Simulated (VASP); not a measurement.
AlVN (an interface model), 12 atoms in the cell. The cell holds a interface, 12 atoms: a = 2.912 Å, b = 2.912 Å, c = 26.033 Å, α = 90.00°, β = 90.00°, γ = 90.00°. The cell was built by a generator and needn't be a form met in nature.

| Property | Result |
| --- | --- |
| Program | VASP 6.6.1 |
| Task | relaxation of the atoms |
| Functional | PBE |
| Potentials or basis | VASP PAW PBE potentials, release 64 (V_sv, N, Al) |
| Cutoff | 520 eV |
| k mesh | 11 × 11 × 1 |
| Occupations | methfessel-paxton, width 0.1 eV |
| Spin | no spin polarisation |
| Dipole correction | yes |
| Atoms held fixed (from 0) | [0, 4] |
| Further INCAR settings | ALGO = Normal; EDIFF = 1e-07; IBRION = 2; EDIFFG = -0.02; NSW = 90 |

Potentials or basis: VASP PAW PBE potentials, release 64 (V_sv, N, Al).

Launch:

```bash
$ cat potpaw_PBE.64/V_sv/POTCAR potpaw_PBE.64/N/POTCAR potpaw_PBE.64/Al/POTCAR > POTCAR
$ mpirun -np 4 vasp_std > vasp.out
```

Hardware: 4 MPI ranks on AMD EPYC 9R45 (Zen 5), on a shared host.

Question: Estimate the wall time of this run.

Answer: It took 29 min on 4 MPI ranks on AMD EPYC 9R45 (Zen 5), on a shared host, peak memory 0.45 GiB a rank. Counts: scf iterations 412, k points 21, ion steps 27.
